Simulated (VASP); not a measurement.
Data:

```
CELL_PARAMETERS angstrom
      2.82192     0.00000     0.00000
      0.00000     2.82192     0.00000
      0.00000     0.00000     2.82192
ATOMIC_POSITIONS crystal
  Al 0.50000 0.50000 0.50000
  Co 0.00000 0.00000 0.00000
```

All values below come from PBEsol GGA, VASP's PBE PAW potentials (set 64) (plane waves; VASP). Settings: 480 eV cut-off, 16×16×16 Γ-centred mesh, first-order Methfessel-Paxton smearing of 0.10 eV, potentials Al Co.

Each row applies one change to this cell, which was relaxed at other settings and keeps the small stress of the first row; at a fixed cut-off the stress holds a Pulay part, so it need not integrate to ΔE exactly. Stress is in GPa, positive when the cell is compressed.

```tsv
change	ΔE (meV/atom)	σxx	σyy	σzz	largest shear component, with its sign (GPa)	largest force (eV/Å)
none	0.0	0.21	0.21	0.21	0.00	0.000
isotropic strain of +0.5 %	1.3	-2.61	-2.61	-2.61	0.00	0.000
isotropic strain of -0.5 %	1.8	3.23	3.23	3.23	0.00	0.000
isotropic strain of +1.0 %	5.5	-5.29	-5.29	-5.29	0.00	0.000
isotropic strain of -1.0 %	6.8	6.47	6.47	6.47	0.00	0.000
isotropic strain of +1.5 %	12.5	-7.74	-7.74	-7.74	0.00	0.000
isotropic strain of -1.5 %	(withheld)	(withheld)	(withheld)	(withheld)	(withheld)	(withheld)
isotropic strain of +2.0 %	(withheld)	(withheld)	(withheld)	(withheld)	(withheld)	(withheld)
isotropic strain of -2.0 %	27.1	13.64	13.64	13.64	0.00	0.000
isotropic strain of +2.5 %	34.2	-12.12	-12.12	-12.12	0.00	0.000
isotropic strain of -2.5 %	42.8	17.60	17.60	17.60	0.00	0.000
isotropic strain of +3.0 %	48.8	-14.08	-14.08	-14.08	0.00	0.000
isotropic strain of -3.0 %	62.3	21.82	21.82	21.82	0.00	0.000
```

Q: Complete the blanks.

A: 
- isotropic strain of -1.5 %, ΔE (meV/atom): 15.2
- isotropic strain of -1.5 %, σxx: 9.93
- isotropic strain of -1.5 %, σyy: 9.93
- isotropic strain of -1.5 %, σzz: 9.93
- isotropic strain of -1.5 %, largest shear component, with its sign (GPa): 0.00
- isotropic strain of -1.5 %, largest force (eV/Å): 0.000
- isotropic strain of +2.0 %, ΔE (meV/atom): 22.1
- isotropic strain of +2.0 %, σxx: -10.01
- isotropic strain of +2.0 %, σyy: -10.01
- isotropic strain of +2.0 %, σzz: -10.01
- isotropic strain of +2.0 %, largest shear component, with its sign (GPa): 0.00
- isotropic strain of +2.0 %, largest force (eV/Å): 0.000

Failed runs are left out, and for metals the shear rows, which the mesh's noise covers.

The compound is CoAl in the CsCl type structure. The run is not spin-polarised, so no magnetic state was tried.
